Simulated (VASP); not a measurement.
```
EuO
1.0
    0.00000     2.47365     2.47365
    2.47365     0.00000     2.47365
    2.47365     2.47365     0.00000
Eu O
1 1
Cartesian
  0.00000   0.00000   0.00000
  2.47365   2.47365   2.47365
```

These are MS2 meta-GGA, VASP's PBE PAW potentials (set 64) (plane waves; VASP 6.6.1) values and carry that method's errors. Run with 520 eV cut-off, 9×9×9 Γ-centred mesh, Gaussian smearing of 0.050 eV, potentials Eu_2 O.

The 4f electrons are frozen in the core of the lanthanide potential, so 4f levels, which can set the real gap, and their magnetism are missing.

Problem. What does the run give for the energy per atom (σ→0), pressure?

Solution. 
```json
{
  "energy per atom (σ→0)": "-1.851 eV/atom",
  "pressure": "-3.48 GPa"
}
```

The absolute energy has meaning only against runs of the same code, potentials and settings.

The compound is EuO in the rock salt structure. This cell is one point of a volume scan, at 1.03 of the reference volume.
